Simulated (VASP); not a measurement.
**MnGe (relaxed from the CsCl structure, space group Pm-3m): computed properties**

Method: PBEsol GGA, VASP's PBE PAW potentials (set 64) (plane waves; VASP).

| Property | Result |
|---|---|
| space group | Pm-3m (221) |
| cell | a = b = c = 2.877 Å, α = β = γ = 90.00° |
| volume per atom | 11.91 Å³/atom |
| band gap (over mesh and band path) | none (metal, semimetal or under 0.01 eV) |
| density | 8.90 g/cm³ |

```cif
data_GeMn
_chemical_formula_sum 'Mn1 Ge1'
_space_group_name_H-M_alt 'Pm-3m'
_space_group_IT_number 221
_space_group_name_Hall '-P 4 2 3'
_cell_length_a 2.87691
_cell_length_b 2.87691
_cell_length_c 2.87691
_cell_angle_alpha 90.000
_cell_angle_beta 90.000
_cell_angle_gamma 90.000
loop_
_atom_site_label
_atom_site_type_symbol
_atom_site_symmetry_multiplicity
_atom_site_Wyckoff_symbol
_atom_site_fract_x
_atom_site_fract_y
_atom_site_fract_z
_atom_site_occupancy
Mn1 Mn 1 a 0.00000 0.00000 0.00000 1
Ge1 Ge 1 b 0.50000 0.50000 0.50000 1
```

The structure was generated: MnGe was put into the CsCl type (Pm-3m), which need not be its known phase. It was relaxed first, which changed the volume by -12 %. Symmetry was kept, so distortions that lower it aren't found. No magnetic moments were set, so the values are for the non-magnetic state. Mn compounds are often magnetic, and a magnetic state may lie lower and have a larger cell.
